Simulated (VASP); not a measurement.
# SnAs with r2SCAN + rVV10: from relaxation to properties, part 5 of 7

What structure and properties does r2SCAN + rVV10 give SnAs, and how near are they to the measured ones? Left out of this account: 1 further run (core levels: core levels are not valid at this level). The start is a cell from a database of measured crystal structures.

VASP 6.6.1, plane waves and PAW; the level of theory is named at each step.

Still holding for the runs below: This run has no spin polarisation. Its electron count is odd, so without a moment it is a metal by construction.

So far. Step 6 (Band structure (r2SCAN + rVV10)): There is no gap at this level. Step 7 (Density of states (r2SCAN + rVV10)): The finer mesh and the other smearing move the Fermi level by +0.33 eV from the 6×6×6 run, one measure of the sampling error in the zero of the bands above. Of the states within 0.3 eV of the Fermi level, the largest shares in the PAW spheres are As p 22 %, Sn p 16 % and Sn s 14 %. The relaxed cell has a = 5.721 Å (conventional setting).

The database entry behind the starting cell differs from later determinations by our own check (an axis about 0.7 % short against later determinations), so it need not match the best structure at ambient conditions.

### 8. Vibrations at Γ (r2SCAN + rVV10)

Level of this step: r2SCAN with rVV10; plane waves and PAW (Sn_d, As) (VASP).

Zone-centre modes test whether the atoms sit at a minimum within this cell. IBRION = 6 takes the force constants from differences of forces between displaced cells, so the forces must be tight.

Contents of INCAR:

```
SYSTEM = SnAs
PREC = Accurate
ENCUT = 400
EDIFF = 1E-08
NELM = 100
ISMEAR = 1
SIGMA = 0.2
LREAL = .FALSE.
ALGO = Normal
METAGGA = R2SCAN
LUSE_VDW = .TRUE.
IVDW_NL = 2
BPARAM = 11.95
CPARAM = 0.0093
LASPH = .TRUE.
NBANDS = 15
LORBIT = 11
LWAVE = .FALSE.
LCHARG = .FALSE.
KPAR = 2
IBRION = 6
NFREE = 2
POTIM = 0.015
ISIF = 2
NSW = 1
```

Contents of POSCAR:

```
SnAs
1.0
    0.0000000000      2.8606905512      2.8606905512
    2.8606905512      0.0000000000      2.8606905512
    2.8606905512      2.8606905512      0.0000000000
Sn As
1 1
Direct
    0.0000000000      0.0000000000      0.0000000000
    0.5000000000      0.5000000000      0.5000000000
```

Contents of KPOINTS:

```
Automatic mesh
0
Gamma
12 12 12
0 0 0
```

The projector-augmented-wave data sets are Sn_d and As (PBE family, release 64).

The run is started by

```console
mpirun -np 2 vasp_std
```

Output:

```text
[... set-up lines as in an earlier step ...]
 entering main loop
       N       E                     dE             d eps       ncg     rms          rms(c)
Total rVV10 correction in eV:      0.4321812    21.5668747
Total rVV10 correction in eV:      0.4321812    21.5668747
DAV:   1     0.755206301745E+02    0.75521E+02   -0.81996E+03  2216   0.135E+03
DAV:   2    -0.333465838976E+02   -0.10887E+03   -0.10607E+03  2286   0.346E+02
DAV:   3    -0.418464827339E+02   -0.84999E+01   -0.84448E+01  2797   0.872E+01
DAV:   4    -0.420393357846E+02   -0.19285E+00   -0.19282E+00  2497   0.140E+01
DAV:   5    -0.420463265178E+02   -0.69907E-02   -0.69905E-02  3172   0.246E+00    0.363E+00
Total rVV10 correction in eV:      0.4336563    21.5668756
Total rVV10 correction in eV:      0.4336563    21.5668756
DAV:   6    -0.391170307572E+02    0.29293E+01   -0.82501E-01  2713   0.151E+01    0.212E+00
Total rVV10 correction in eV:      0.4371244    21.5668756
Total rVV10 correction in eV:      0.4371244    21.5668756
DAV:   7    -0.391148015298E+02    0.22292E-02   -0.83830E-02  2475   0.181E+00    0.941E-01
Total rVV10 correction in eV:      0.4384168    21.5668756
Total rVV10 correction in eV:      0.4384168    21.5668756
DAV:   8    -0.391175645120E+02   -0.27630E-02   -0.52723E-03  2615   0.751E-01    0.294E-01
Total rVV10 correction in eV:      0.4390257    21.5668756
Total rVV10 correction in eV:      0.4390257    21.5668756
DAV:   9    -0.391179932580E+02   -0.42875E-03   -0.64958E-04  2531   0.231E-01    0.546E-02
Total rVV10 correction in eV:      0.4390383    21.5668756
Total rVV10 correction in eV:      0.4390383    21.5668756
DAV:  10    -0.391180005660E+02   -0.73079E-05   -0.10043E-04  2818   0.127E-01    0.277E-02
Total rVV10 correction in eV:      0.4390941    21.5668756
Total rVV10 correction in eV:      0.4390941    21.5668756
DAV:  11    -0.391180052689E+02   -0.47029E-05   -0.11176E-05  2692   0.412E-02    0.487E-03
Total rVV10 correction in eV:      0.4391177    21.5668756
Total rVV10 correction in eV:      0.4391177    21.5668756
DAV:  12    -0.391180060212E+02   -0.75235E-06   -0.23026E-06  2874   0.248E-02    0.168E-03
Total rVV10 correction in eV:      0.4391251    21.5668756
Total rVV10 correction in eV:      0.4391251    21.5668756
DAV:  13    -0.391180063775E+02   -0.35625E-06   -0.25296E-07  2925   0.561E-03    0.719E-04
Total rVV10 correction in eV:      0.4391209    21.5668756
Total rVV10 correction in eV:      0.4391209    21.5668756
DAV:  14    -0.391180061149E+02    0.26257E-06   -0.57381E-08  2727   0.362E-03    0.194E-04
Total rVV10 correction in eV:      0.4391207    21.5668756
Total rVV10 correction in eV:      0.4391207    21.5668756
DAV:  15    -0.391180061145E+02    0.39427E-09   -0.24119E-09  1521   0.522E-04
Total rVV10 correction in eV:      0.4391212    21.5668756
Total rVV10 correction in eV:      0.4391212    21.5668756
Total rVV10 correction in eV:      0.4391210    21.5668756
Total rVV10 correction in eV:      0.4391210    21.5668756
   1 F= -.39118006E+02 E0= -.39118471E+02  d E =0.139601E-02
 Found     2 degrees of freedom:
 Finite differences POTIM= 0.01500 DOF=   2
 bond charge predicted
       N       E                     dE             d eps       ncg     rms          rms(c)
Total rVV10 correction in eV:      0.4391264    21.5668756
Total rVV10 correction in eV:      0.4391264    21.5668756
DAV:   1    -0.391132985379E+02    0.47076E-02   -0.10975E+00  6157   0.678E+00    0.174E-01
Total rVV10 correction in eV:      0.4391078    21.5668752
Total rVV10 correction in eV:      0.4391078    21.5668752
DAV:   2    -0.391177693870E+02   -0.44708E-02   -0.26449E-02  6147   0.146E+00    0.532E-02
Total rVV10 correction in eV:      0.4391156    21.5668752
Total rVV10 correction in eV:      0.4391156    21.5668752
DAV:   3    -0.391178197230E+02   -0.50336E-04   -0.40925E-04  6394   0.162E-01    0.490E-02
Total rVV10 correction in eV:      0.4391226    21.5668752
Total rVV10 correction in eV:      0.4391226    21.5668752
DAV:   4    -0.391178343375E+02   -0.14615E-04   -0.31085E-05  7022   0.515E-02    0.216E-02
Total rVV10 correction in eV:      0.4391270    21.5668752
Total rVV10 correction in eV:      0.4391270    21.5668752
DAV:   5    -0.391178388150E+02   -0.44775E-05   -0.42478E-06  5789   0.164E-02    0.259E-03
Total rVV10 correction in eV:      0.4391275    21.5668752
Total rVV10 correction in eV:      0.4391275    21.5668752
DAV:   6    -0.391178390019E+02   -0.18698E-06   -0.25045E-07  6066   0.408E-03    0.220E-03
Total rVV10 correction in eV:      0.4391268    21.5668752
Total rVV10 correction in eV:      0.4391268    21.5668752
DAV:   7    -0.391178389722E+02    0.29766E-07   -0.46648E-08  6269   0.260E-03    0.167E-04
Total rVV10 correction in eV:      0.4391266    21.5668752
Total rVV10 correction in eV:      0.4391266    21.5668752
DAV:   8    -0.391178389722E+02   -0.38199E-10   -0.31713E-09  3110   0.493E-04
Total rVV10 correction in eV:      0.4391268    21.5668752
Total rVV10 correction in eV:      0.4391268    21.5668752
Total rVV10 correction in eV:      0.4391267    21.5668752
Total rVV10 correction in eV:      0.4391267    21.5668752
   2 F= -.39117839E+02 E0= -.39118304E+02  d E =0.139619E-02
[...]
3 F= -.39117839E+02 E0= -.39118304E+02  d E =0.139617E-02
[...]
4 F= -.39117855E+02 E0= -.39118320E+02  d E =0.139617E-02
 Finite differences progress:
  Degree of freedom:   2/  2
  Displacement:        1/  2
  Total:               3/  4
 bond charge predicted
       N       E                     dE             d eps       ncg     rms          rms(c)
Total rVV10 correction in eV:      0.4391164    21.5668756
Total rVV10 correction in eV:      0.4391164    21.5668756
DAV:   1    -0.391160578817E+02    0.17968E-02   -0.32927E-01  4967   0.233E+00    0.118E-01
Total rVV10 correction in eV:      0.4391110    21.5668756
Total rVV10 correction in eV:      0.4391110    21.5668756
DAV:   2    -0.391178015909E+02   -0.17437E-02   -0.10470E-02  5611   0.588E-01    0.500E-02
Total rVV10 correction in eV:      0.4391217    21.5668756
Total rVV10 correction in eV:      0.4391217    21.5668756
DAV:   3    -0.391178359638E+02   -0.34373E-04   -0.16570E-04  6164   0.926E-02    0.220E-02
Total rVV10 correction in eV:      0.4391269    21.5668756
Total rVV10 correction in eV:      0.4391269    21.5668756
DAV:   4    -0.391178531925E+02   -0.17229E-04   -0.31244E-05  5702   0.355E-02    0.758E-03
Total rVV10 correction in eV:      0.4391268    21.5668756
Total rVV10 correction in eV:      0.4391268    21.5668756
DAV:   5    -0.391178545893E+02   -0.13969E-05   -0.40911E-06  5870   0.133E-02    0.180E-03
Total rVV10 correction in eV:      0.4391268    21.5668756
Total rVV10 correction in eV:      0.4391268    21.5668756
DAV:   6    -0.391178546552E+02   -0.65892E-07   -0.26566E-07  6168   0.360E-03    0.970E-04
Total rVV10 correction in eV:      0.4391267    21.5668756
Total rVV10 correction in eV:      0.4391267    21.5668756
DAV:   7    -0.391178546737E+02   -0.18525E-07   -0.34518E-08  5744   0.137E-03    0.144E-04
Total rVV10 correction in eV:      0.4391267    21.5668756
Total rVV10 correction in eV:      0.4391267    21.5668756
DAV:   8    -0.391178546730E+02    0.71623E-09   -0.13222E-09  3614   0.313E-04
Total rVV10 correction in eV:      0.4391266    21.5668756
Total rVV10 correction in eV:      0.4391266    21.5668756
Total rVV10 correction in eV:      0.4391266    21.5668756
Total rVV10 correction in eV:      0.4391266    21.5668756
   5 F= -.39117855E+02 E0= -.39118320E+02  d E =0.139618E-02
 Finite differences progress:
  Degree of freedom:   2/  2
  Displacement:        2/  2
  Total:               4/  4
```

Run time: 14 min. Hardware: 2 MPI ranks of AMD EPYC 7R43, shared host; peak memory 0.67 GiB; 28 min of CPU time.

From OUTCAR (step 8):

```text
   k-points           NKPTS =     72   k-points in BZ     NKDIM =     72   number of bands    NBANDS=     15

   NELECT =      19.0000    total number of electrons

 E-fermi :   7.0587

 k-point     1 :       0.0000    0.0000    0.0000
  band No.  band energies     occupation
    ...
      6      -6.8331      2.00000
      7       4.5408      2.00000
      8       5.7043      2.00000
      9       5.7051      2.00000
     10       5.7052      2.00000
     11      12.7845      0.00000
     12      12.7845      0.00000
     13      12.7919      0.00000
     14      13.3574      0.00000
     15      13.3639      0.00000

  Total        0.0868117      0.0780028      0.0780028      0.0000000     -0.0000000      0.0000000
  in kB        2.9706150      2.6691819      2.6691819      0.0000000     -0.0000000      0.0000000
  external PRESSURE =       2.7696596 kB  Pullay stress =       0.0000000 kB

 POSITION                                       TOTAL-FORCE (eV/Angst)
 -----------------------------------------------------------------------------------
      0.00000      0.00000      0.00000        -0.020272      0.000000      0.000000
      2.84569      2.86069      2.86069         0.020272      0.000000      0.000000
 -----------------------------------------------------------------------------------
    total drift:                                0.000066      0.000001      0.000001

  FREE ENERGIE OF THE ION-ELECTRON SYSTEM (eV)
  ---------------------------------------------------
  free  energy   TOTEN  =       -39.1178546730 eV

  energy  without entropy=      -39.1192508578  energy(sigma->0) =      -39.11832007

 Eigenvectors and eigenvalues of the dynamical matrix
 ----------------------------------------------------

   1 f  =    2.702571 THz    16.980753 2PiTHz   90.148055 cm-1    11.176929 meV
             X         Y         Z           dx          dy          dz
      0.000000  0.000000  0.000000     0.000000    0.629326    0.000000
      2.860691  2.860691  2.860691     0.000000   -0.777141    0.000000

   2 f  =    2.702571 THz    16.980753 2PiTHz   90.148055 cm-1    11.176929 meV
             X         Y         Z           dx          dy          dz
      0.000000  0.000000  0.000000    -0.629326    0.000000    0.000000
      2.860691  2.860691  2.860691     0.777141    0.000000    0.000000

   3 f  =    2.702571 THz    16.980753 2PiTHz   90.148055 cm-1    11.176929 meV
             X         Y         Z           dx          dy          dz
      0.000000  0.000000  0.000000     0.000000    0.000000   -0.629326
      2.860691  2.860691  2.860691     0.000000    0.000000    0.777141

   4 f/i=    0.025255 THz     0.158680 2PiTHz    0.842408 cm-1     0.104445 meV
             X         Y         Z           dx          dy          dz
      0.000000  0.000000  0.000000     0.777141    0.000000    0.000000
      2.860691  2.860691  2.860691     0.629326    0.000000    0.000000

   5 f/i=    0.025255 THz     0.158680 2PiTHz    0.842408 cm-1     0.104445 meV
             X         Y         Z           dx          dy          dz
      0.000000  0.000000  0.000000     0.000000   -0.777141    0.000000
      2.860691  2.860691  2.860691     0.000000   -0.629326    0.000000

   6 f/i=    0.025255 THz     0.158680 2PiTHz    0.842408 cm-1     0.104445 meV
             X         Y         Z           dx          dy          dz
      0.000000  0.000000  0.000000     0.000000    0.000000    0.777141
      2.860691  2.860691  2.860691     0.000000    0.000000    0.629326

 ELASTIC MODULI CONTR FROM IONIC RELAXATION (kBar)
 Direction    XX          YY          ZZ          XY          YZ          ZX
 --------------------------------------------------------------------------------
 XX           0.0000      0.0000      0.0000      0.0000      0.0000      0.0000
 YY           0.0000      0.0000      0.0000      0.0000      0.0000      0.0000
 ZZ           0.0000      0.0000      0.0000      0.0000      0.0000      0.0000
 XY           0.0000      0.0000      0.0000      0.0000      0.0000      0.0000
 YZ           0.0000      0.0000      0.0000      0.0000      0.0000      0.0000
 ZX           0.0000      0.0000      0.0000      0.0000      0.0000      0.0000
 --------------------------------------------------------------------------------

[... 6 parts as in an earlier step ...]

[... 10 further parts left out ...]
```

CONTCAR:

```
SnAs
   1.00000000000000
     0.0000000000000000    2.8606905511999998    2.8606905511999998
     2.8606905511999998    0.0000000000000000    2.8606905511999998
     2.8606905511999998    2.8606905511999998    0.0000000000000000
  Sn              As
     1     1
Direct
     0.0000000000000000    0.0000000000000000    0.0000000000000000
     0.5026217445982943    0.4973782554017057    0.4973782554017057
```

The last energy, forces, stress and levels in OUTCAR belong to the last displaced cell, not to the cell of POSCAR.

This step gave:

```yaml
bands: 15
irreducible_k_points: 72
pressure_of_the_cell: 0.2727 GPa
largest_force_of_the_cell: 0 eV/Å
```

Modes at Γ, with each element's share of the kinetic energy:

```
mode  frequency (cm⁻¹)  symmetry  Sn %  As %
   1              -0.8  acoustic    60    40
   2              -0.8  acoustic    60    40
   3              -0.8  acoustic    60    40
   4              90.1       T1u    40    60
   5              90.1       T1u    40    60
   6              90.1       T1u    40    60
```

Displacements in mode 6 (90.1 cm⁻¹), the largest set to 1:
```
Sn1  0.00  0.64  0.00
As2  0.00 -1.00  0.00
```

The three acoustic modes lie within 0.8 cm⁻¹ of zero, and all others are real. By the characters of their eigenvectors the optical modes sort into (cm⁻¹) infrared active: T1u 90.

(Continued in part 6 of 7.)

[Lines on the potential files, build, host, timing and source positions are cut from VASP's logs without a mark.]

[Logs are printed without paths, hosts, clocks, repeated set-up lines and the standing remarks that a program may print on its own settings, such as how far it seeks lower states.]

[Hosts, paths, dates, database ids (printed as entryN), source tags and the programs' standing remarks are cut or masked in the printed files.]

[A measured line is paired with the nearest computed mode of its activity, which favours agreement.]

[In band tables of VASP the shares of atoms and orbitals are scaled to a sum of 1 inside the atoms' spheres.]
